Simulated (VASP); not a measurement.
Input of a VASP 6.6.1 run:

INCAR

```
SYSTEM = AlVN
PREC = Accurate ; ENCUT = 520
EDIFF = 1E-7 ; ISMEAR = 1
SIGMA = 0.1 ; LREAL = .FALSE.
LASPH = .TRUE. ; NELM = 120
ALGO = Normal ; ISIF = 2
LWAVE = .FALSE. ; LCHARG = .TRUE.
LDIPOL = .TRUE. ; IDIPOL = 3
DIPOL = 0.5 0.5 0.451 ; GGA = PE
LVHAR = .TRUE. ; LVACPOTAV = .TRUE.
KPAR = 4
```

The input KPOINTS:

```
regular mesh
0
G
  17 17 1
  0 0 0
```

Contents of POSCAR:

```
AlVN                                    
1.0
    2.9124880100      0.0000000000      0.0000000000
    0.0000000000      2.9124880100      0.0000000000
    0.0000000000      0.0000000000     26.0333183600
  V               N               Al            
     4     4     4
Selective dynamics
Direct
     0.0000000000000000    0.0000000000000000    0.2304738799999981   F   F   F
     0.5000000000000000    0.5000000000000000    0.3061801097029107   T   T   T
     0.0000000000000000    0.0000000000000000    0.3915498645587805   T   T   T
     0.5000000000000000    0.5000000000000000    0.4619018581889643   T   T   T
     0.5000000000000000    0.5000000000000000    0.2304738799999981   F   F   F
     0.0000000000000000    0.0000000000000000    0.3068738339214078   T   T   T
     0.5000000000000000    0.5000000000000000    0.3870002941698383   T   T   T
     0.0000000000000000    0.0000000000000000    0.4727682874002512   T   T   T
     0.0000000000000000    0.0000000000000000    0.5484261611438330   T   T   T
     0.5000000000000000    0.5000000000000000    0.6219657150356167   T   T   T
     0.0000000000000000    0.0000000000000000    0.6983030695227304   T   T   T
     0.5000000000000000    0.5000000000000000    0.7744710168944693   T   T   T
```

Potentials or basis: VASP PAW PBE potentials, release 64 (V_sv, N, Al).

Run with:

```bash
$ cat potpaw_PBE.64/V_sv/POTCAR potpaw_PBE.64/N/POTCAR potpaw_PBE.64/Al/POTCAR > POTCAR
$ mpirun -np 4 vasp_std > vasp.out
```

Question: What does it give for the largest force?

Answer: 1.988 eV/Å.

Question: Estimate the band gap on the k mesh.

Answer: None (metal or under the smearing width).

Forces in eV/Å, atoms in the order of the input:
```
V    0.000  0.000  1.985
V    0.000  0.000  0.025
V    0.000  0.000 -0.030
V    0.000  0.000 -0.030
N    0.000  0.000 -1.988
N    0.000  0.000  0.005
N    0.000  0.000  0.002
N    0.000  0.000  0.009
Al   0.000  0.000 -0.026
Al   0.000  0.000  0.023
Al   0.000  0.000 -0.024
Al   0.000  0.000  0.050
```

Caveat: the run has no spin polarisation. With open d or f shells a metallic result of PBE can be an artefact of self-interaction; +U or a hybrid may open a gap.

Cost: the VASP run behind this took 5.3 min of wall time on 4 MPI ranks of AMD EPYC 9R45 (Zen 5). The host was shared with other jobs, which can slow a run.
